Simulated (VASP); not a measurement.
Wanted: the native input for a VASP 6.6.1 run.

| Property | Result |
| --- | --- |
| Task | single point |
| Functional | PBE |
| Potentials or basis | VASP PAW PBE potentials, release 64 (Sc_sv, In_d, B) |
| Cutoff | 520 eV |
| k mesh | 8 × 8 × 8 |
| Occupations | gaussian, width 0.1 eV |
| Spin | no spin polarisation |
| Dipole correction | no |
| Further INCAR settings | ALGO = Fast; EDIFF = 1e-06; NBANDS = 32 |

The structure of Sc3InB lies in POSCAR:

```
Sc3InB
1.0
    4.6884294557      0.0000000000      0.0000000000
    0.0000000000      4.6884294557      0.0000000000
    0.0000000000      0.0000000000      4.6884294557
Sc In B
3 1 1
Direct
    0.0000000000      0.5000000000      0.5000000000
    0.5000000000      0.0000000000      0.5000000000
    0.5000000000      0.5000000000      0.0000000000
    0.0000000000      0.0000000000      0.0000000000
    0.5000000000      0.5000000000      0.5000000000
```

The cell was built by a generator and needn't be a form met in nature.

These files were run (other wordings do the same):

INCAR

```
  ALGO = Fast
  EDIFF = 1E-6
  ENCUT = 520
  GGA = PE
  ISIF = 2
  ISMEAR = 0
  LASPH = True
  LCHARG = False
  LREAL = False
  LWAVE = False
  NBANDS = 32
  NELM = 100
  PREC = Accurate
  SIGMA = 0.1
```

KPOINTS

```
k-points
0
Gamma
  8 8 8
```

Potentials or basis: VASP PAW PBE potentials, release 64 (Sc_sv, In_d, B).

The run is started by

```console
$ cat potpaw_PBE.64/Sc_sv/POTCAR potpaw_PBE.64/In_d/POTCAR potpaw_PBE.64/B/POTCAR > POTCAR
$ mpirun -np 1 vasp_std > vasp.out
```

It gave:

```json
{"Pressure": "0.2 GPa", "Band gap on the k mesh": "none (metal or under the smearing width)"}
```

Run time: 2 min on 1 thread of Intel(R) Xeon(R) Platinum 8488C (Sapphire Rapids) (shared host), peak memory 0.27 GiB.
